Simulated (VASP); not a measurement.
```
CELL_PARAMETERS angstrom
      3.31994     0.00000     0.00000
     -1.65997     2.87516     0.00000
      0.00000     0.00000    19.66218
ATOMIC_POSITIONS crystal
  W  0.66667 0.33333 0.50000
  Se 0.33333 0.66667 0.41454
  Se 0.33333 0.66667 0.58546
```

The numbers are results of PBE GGA, VASP's PBE PAW potentials (set 64) (plane waves; VASP), not measurements. Numerical set-up: 400 eV cut-off, 7×7×1 Γ-centred mesh, Gaussian smearing of 0.050 eV, potentials W_sv Se.

The cell holds a wide vacuum, so values per volume refer to the whole cell.

Task: Estimate the energy per atom (σ→0).

Result: 
The energy per atom (σ→0) is -7.208 eV/atom.

Only differences to runs with the same potentials and settings are physical.

The cell is a sheet with vacuum, built from a generated structure.
